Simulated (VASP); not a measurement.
All values below come from LDA (Ceperley-Alder, Perdew-Zunger), VASP's LDA PAW potentials (set 64) (plane waves; VASP 6.6.1).

The input files of a VASP run:

POSCAR:
```
TlBr
1
    3.8425127754     0.0000000000     0.0000000000
    0.0000000000     3.8425127754     0.0000000000
    0.0000000000     0.0000000000     3.8425127754
Tl Br
1 1
Direct
  0.0000000000   0.0000000000   0.0000000000
  0.5000000000   0.5000000000   0.5000000000
```

### INCAR
```
SYSTEM = TlBr
PREC = Accurate; ENCUT = 400; LREAL = .FALSE.
LASPH = .TRUE.
EDIFF = 1E-8; NELM = 100; ALGO = Normal
LMAXMIX = 4
ISMEAR = 0; SIGMA = 0.01
LWAVE = .FALSE.; LCHARG = .FALSE.
LEPSILON = .TRUE.
```

**KPOINTS**
```
Automatic mesh
0
Gamma
7 7 7
0 0 0
```

POTCAR, in this order: Tl_d Br (LDA.64 set). Program: vasp_std.

What VASP printed:

File OUTCAR:
```
 ion  position               nearest neighbor table
   1  0.000  0.000  0.000-   2 3.33   2 3.33   2 3.33   2 3.33   2 3.33   2 3.33   2 3.33   2 3.33
  LATTYP: Found a simple cubic cell.
 ALAT       =     3.8425127754
 Subroutine PRICEL returns:
 Original cell was already a primitive cell.
 Subroutine GETGRP returns: Found 48 space group operations
The static configuration has the point symmetry O_h .
The dynamic configuration has the point symmetry O_h .
 Subroutine INISYM returns: Found 48 space group operations
 Subroutine IBZKPT returns following result:
 Found     20 irreducible k-points:

 Following reciprocal coordinates:
            Coordinates               Weight
  0.000000  0.000000  0.000000      1.000000
  0.142857  0.000000  0.000000      6.000000
  0.285714  0.000000  0.000000      6.000000
  0.428571  0.000000  0.000000      6.000000
  0.142857  0.142857  0.000000     12.000000
  0.285714  0.142857  0.000000     24.000000
  0.428571  0.142857  0.000000     24.000000
  0.285714  0.285714  0.000000     12.000000
  0.428571  0.285714  0.000000     24.000000
  0.428571  0.428571  0.000000     12.000000
  0.142857  0.142857  0.142857      8.000000
  0.285714  0.142857  0.142857     24.000000
  0.428571  0.142857  0.142857     24.000000
  0.285714  0.285714  0.142857     24.000000
  0.428571  0.285714  0.142857     48.000000
  0.428571  0.428571  0.142857     24.000000
  0.285714  0.285714  0.285714      8.000000
  0.428571  0.285714  0.285714     24.000000
  0.428571  0.428571  0.285714     24.000000
  0.428571  0.428571  0.428571      8.000000
 Subroutine IBZKPT_HF returns following result:
   k-points           NKPTS =     20   k-points in BZ     NKDIM =     20   number of bands    NBANDS=     14
   number of dos      NEDOS =    301   number of ions     NIONS =      2
   total plane-waves  NPLWV =  21952
   dimension x,y,z NGX =    28 NGY =   28 NGZ =   28
   dimension x,y,z NGXF=    56 NGYF=   56 NGZF=   56
   ions per type =               1   1
   PREC   = accura    normal or accurate (medium, high low for compatibility)
   ISTART =      0    job   : 0-new  1-cont  2-samecut
   ICHARG =      2    charge: 1-file 2-atom 10-const
   ISPIN  =      1    spin polarized calculation?
   LNONCOLLINEAR =      F non collinear calculations
   LSORBIT =      F    spin-orbit coupling
   INIWAV =      1    electr: 0-lowe 1-rand  2-diag
   ENCUT  =  400.0 eV  29.40 Ry    5.42 a.u.   6.27  6.27  6.27*2*pi/ulx,y,z
   NELM   =    100;   NELMIN=  2; NELMDL= -5     # of ELM steps
   EDIFF  = 0.1E-07   stopping-criterion for ELM
   LREAL  =      F    real-space projection
   NLSPLINE    = F    spline interpolate recip. space projectors
   LMAXMIX     =    4 max onsite mixed and CHGCAR
   VOSKOWN=      0    Vosko Wilk Nusair interpolation
   EDIFFG = 0.1E-06   stopping-criterion for IOM
   NSW    =      0    number of steps for IOM
   NBLOCK =      1;   KBLOCK =      1    inner block; outer block
   IBRION =     -1    ionic relax: 0-MD 1-quasi-New 2-CG
   NFREE  =      0    steps in history (QN), initial steepest desc. (CG)
   ISIF   =      2    stress and relaxation
   ISYM   =      2    0-nonsym 1-usesym 2-fastsym
   TEIN   =    0.0    initial temperature
   TEBEG  =    0.0;   TEEND  =   0.0 temperature during run
   SMASS  =  -3.00    Nose mass-parameter (am)
   PSTRESS=    0.0 pullay stress
   NELECT =      20.0000    total number of electrons
   EFERMI =   0.00;   METHOD = LEGACY
   ISMEAR =     0;   SIGMA  =   0.01  broadening in eV -4-tet -1-fermi 0-gaus
   IALGO  =     38    algorithm
   LDIAG  =      T    sub-space diagonalisation (order eigenvalues)
   IMIX   =      4    mixing-type and parameters
     AMIX     =   0.40;   BMIX     =  1.00
     AMIX_MAG =   1.60;   BMIX_MAG =  1.00
...
```

**OUTCAR**
```


 HEAD OF MICROSCOPIC STATIC DIELECTRIC TENSOR (INDEPENDENT PARTICLE, excluding Hartree and local field effects)
 ------------------------------------------------------
           7.775118     0.000000     0.000000
           0.000000     7.775118     0.000000
           0.000000     0.000000     7.775118
 ------------------------------------------------------

 MACROSCOPIC STATIC DIELECTRIC TENSOR (including local field effects in DFT)
 ------------------------------------------------------
           7.079363    -0.000000     0.000000
           0.000000     7.079363    -0.000000
          -0.000000     0.000000     7.079363
 ------------------------------------------------------

 PIEZOELECTRIC TENSOR (including local field effects)  for field in x, y, z        (e  Angst)
          XX          YY          ZZ          XY          YZ          ZX
  --------------------------------------------------------------------------------
  x     0.00000     0.00000     0.00000     0.00000     0.00000     0.00000
  y     0.00000     0.00000     0.00000     0.00000     0.00000     0.00000
  z     0.00000     0.00000     0.00000     0.00000     0.00000     0.00000

 PIEZOELECTRIC TENSOR (including local field effects)  for field in x, y, z        (C/m^2)
          XX          YY          ZZ          XY          YZ          ZX
  --------------------------------------------------------------------------------
  x     0.00000     0.00000     0.00000     0.00000     0.00000     0.00000
  y     0.00000     0.00000     0.00000     0.00000     0.00000     0.00000
  z     0.00000     0.00000     0.00000     0.00000     0.00000     0.00000

 BORN EFFECTIVE CHARGES (including local field effects) (in |e|, cummulative output)
 ---------------------------------------------------------------------------------
 ion    1
    1     2.25068     0.00000     0.00000
    2    -0.00000     2.25068    -0.00000
    3     0.00000     0.00000     2.25068
 ion    2
    1    -2.25068    -0.00000    -0.00000
    2     0.00000    -2.25068     0.00000
    3    -0.00000     0.00000    -2.25068
```
(Selected blocks of OUTCAR.)

**OUTCAR**
```
 val. band max:        3.1958751489   @ k =   0.4286   0.0000   0.0000

 cond. band min:       5.1871598890   @ k =   0.4286   0.0000   0.0000


 Fermi energy:         3.3214554343

 k-point     1 :       0.0000    0.0000    0.0000
  band No.  band energies     occupation
      1     -10.9890      2.00000
      2      -6.9145      2.00000
      3      -6.9145      2.00000
      4      -6.6709      2.00000
      5      -6.6709      2.00000
      6      -6.6709      2.00000
      7      -1.6040      2.00000
      8       1.6398      2.00000
      9       1.6398      2.00000
     10       1.6398      2.00000
     11       9.9802      0.00000
     12       9.9802      0.00000
     13      10.8851      0.00000
     14      10.8851      0.00000

 k-point     2 :       0.1429    0.0000    0.0000
  band No.  band energies     occupation
      1     -10.9293      2.00000
      2      -6.9113      2.00000
      3      -6.8805      2.00000
      4      -6.6886      2.00000
      5      -6.6886      2.00000
      6      -6.6693      2.00000
      7      -1.8753      2.00000
      8       1.7502      2.00000
      9       1.7502      2.00000
     10       1.8178      2.00000
     11       8.9146      0.00000
     12      10.0988      0.00000
     13      10.5094      0.00000
     14      10.5094      0.00000

 k-point     3 :       0.2857    0.0000    0.0000
  band No.  band energies     occupation
      1     -10.7877      2.00000
      2      -6.9041      2.00000
      3      -6.8080      2.00000
      4      -6.7280      2.00000
      5      -6.7280      2.00000
      6      -6.6658      2.00000
      7      -2.4327      2.00000
      8       2.0172      2.00000
      9       2.0172      2.00000
     10       2.3551      2.00000
     11       6.9091      0.00000
     12       9.6986      0.00000
     13       9.6986      0.00000
     14      10.4261      0.00000

 k-point     4 :       0.4286    0.0000    0.0000
  band No.  band energies     occupation
...
```

The dielectric response may not be converged in the k-mesh; for small gaps it tends to come out too large. Unless said otherwise, spin-orbit coupling is left out, though it shifts the bands of the heavy elements here.

The compound is TlBr in the CsCl type structure. It was relaxed first, which changed the volume by -11 %.
